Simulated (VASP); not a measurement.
The cell holds one CaF2 (fluorite) (111) slab, with vacuum along c, ions free to move until forces fall under 0.03 eV/Å, no reconstruction beyond this cell, dipole correction on. Ionisation potential and electron affinity count from the cell's own band edges, surface states included.

Given:

```
CaF2
1.0
    3.90356     0.00000     0.00000
   -1.95178     3.38058     0.00000
    0.00000     0.00000    24.72786
F Ca
6 3
Direct
  0.66667   0.33333   0.33861
  0.33333   0.66667   0.46746
  0.00000   0.00000   0.40379
  0.00000   0.00000   0.59621
  0.66667   0.33333   0.53254
  0.33333   0.66667   0.66139
  0.33333   0.66667   0.37146
  0.00000   0.00000   0.50000
  0.66667   0.33333   0.62854
```

Computed with PBE GGA, VASP's PBE PAW potentials (set 64) (plane waves; VASP). Run with 450 eV cut-off, 6×6×1 Γ-centred mesh, Gaussian smearing of 0.050 eV, potentials F Ca_sv.

Slab and bulk use different k-meshes, so the surface energy is good to a few per cent at best.

Predict its surface energy, ionisation potential, electron affinity.

```
Property                  Result
--------------------  ----------
surface energy        0.37 J/m^2
ionisation potential     8.04 eV
electron affinity        1.45 eV
```

The cell is a thin slab with vacuum, built from CaF2 (fluorite): (111) face.
